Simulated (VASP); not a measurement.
All values below come from vdW-DF-cx, VASP's PBE PAW potentials (set 64) (plane waves; VASP).

VASP input:

**INCAR**
```
AGGAC = 0.0
LREAL = .FALSE.
SYSTEM = Li2S
LASPH = .TRUE.
EDIFF = 1E-7
GGA = CX
ENCUT = 520   ! plane-wave cut-off (eV)
SIGMA = 0.05
NELM = 100   ! most electronic steps
PREC = Accurate
LORBIT = 11   ! lm-projected
LCHARG = .FALSE.
ICHARG = 11
LWAVE = .FALSE.
LUSE_VDW = .TRUE.
ISMEAR = 0
ALGO = Normal
```

File POSCAR:
```
Li2S
1
    0.0000000000     2.8512961901     2.8512961901
    2.8512961901     0.0000000000     2.8512961901
    2.8512961901     2.8512961901     0.0000000000
Li S
2 1
Direct
  0.2500000000   0.2500000000   0.2500000000
  0.7500000000   0.7500000000   0.7500000000
  0.0000000000   0.0000000000   0.0000000000
```

KPOINTS:
```
k-points along high-symmetry lines
15
Line-mode
Reciprocal
  0.000000   0.000000   0.000000 ! GAMMA
  0.500000   0.000000   0.500000 ! X

  0.500000   0.000000   0.500000 ! X
  0.625000   0.250000   0.625000 ! U

  0.375000   0.375000   0.750000 ! K
  0.000000   0.000000   0.000000 ! GAMMA

  0.000000   0.000000   0.000000 ! GAMMA
  0.500000   0.500000   0.500000 ! L

  0.500000   0.500000   0.500000 ! L
  0.500000   0.250000   0.750000 ! W

  0.500000   0.250000   0.750000 ! W
  0.500000   0.000000   0.500000 ! X
```

POTCAR, in this order: Li_sv S (PBE.64 set). Program: vasp_std. Read from the step before: CHGCAR.

Output of the run:

OSZICAR:
```
       N       E                     dE             d eps       ncg     rms          rms(c)
DAV:   1     0.418107826508E+02    0.41811E+02   -0.57030E+03  1800   0.116E+03
DAV:   2    -0.260310375655E+01   -0.44414E+02   -0.41998E+02  2284   0.193E+02
DAV:   3    -0.791652385580E+01   -0.53134E+01   -0.52997E+01  3146   0.553E+01
DAV:   4    -0.821039460293E+01   -0.29387E+00   -0.29373E+00  2630   0.126E+01
DAV:   5    -0.821606477957E+01   -0.56702E-02   -0.56695E-02  2694   0.176E+00
DAV:   6    -0.821617334131E+01   -0.10856E-03   -0.10855E-03  2748   0.210E-01
DAV:   7    -0.821617534036E+01   -0.19991E-05   -0.19990E-05  2864   0.240E-02
DAV:   8    -0.821617539062E+01   -0.50254E-07   -0.50259E-07  2680   0.284E-03
   1 F= -.82161754E+01 E0= -.82161754E+01  d E =-.122156E-17
```

File OUTCAR:
```
 val. band max:        1.4583426511   @ k =   0.0000   0.0000   0.0000

 cond. band min:       4.7995152434   @ k =   0.5000   0.0000   0.5000



 k-point     1 :       0.0000    0.0000    0.0000
  band No.  band energies     occupation
      1     -42.4341      2.00000
      2     -42.3916      2.00000
      3      -9.5257      2.00000
      4       1.4583      2.00000
      5       1.4583      2.00000
      6       1.4583      2.00000
      7       5.7151      0.00000
      8       7.7741      0.00000
      9       7.7742      0.00000
     10       7.7742      0.00000

 k-point     2 :       0.0357    0.0000    0.0357
  band No.  band energies     occupation
      1     -42.4339      2.00000
      2     -42.3918      2.00000
      3      -9.5193      2.00000
      4       1.4106      2.00000
      5       1.4342      2.00000
      6       1.4342      2.00000
      7       5.7738      0.00000
      8       7.7843      0.00000
      9       7.8170      0.00000
     10       7.8171      0.00000

 k-point     3 :       0.0714    0.0000    0.0714
  band No.  band energies     occupation
      1     -42.4334      2.00000
      2     -42.3923      2.00000
      3      -9.5004      2.00000
      4       1.2774      2.00000
      5       1.3647      2.00000
      6       1.3647      2.00000
      7       5.9336      0.00000
      8       7.8142      0.00000
      9       7.9429      0.00000
     10       7.9430      0.00000

 k-point     4 :       0.1071    0.0000    0.1071
  band No.  band energies     occupation
      1     -42.4325      2.00000
      2     -42.3931      2.00000
      3      -9.4697      2.00000
      4       1.0827      2.00000
      5       1.2573      2.00000
      6       1.2573      2.00000
      7       6.1501      0.00000
      8       7.8624      0.00000
      9       8.1444      0.00000
     10       8.1445      0.00000

 k-point     5 :       0.1429    0.0000    0.1429
  band No.  band energies     occupation
...
```

The density is held fixed in this step, so its total energy and stress have no physical meaning.

The compound is Li2S in the antifluorite structure. It was relaxed first.
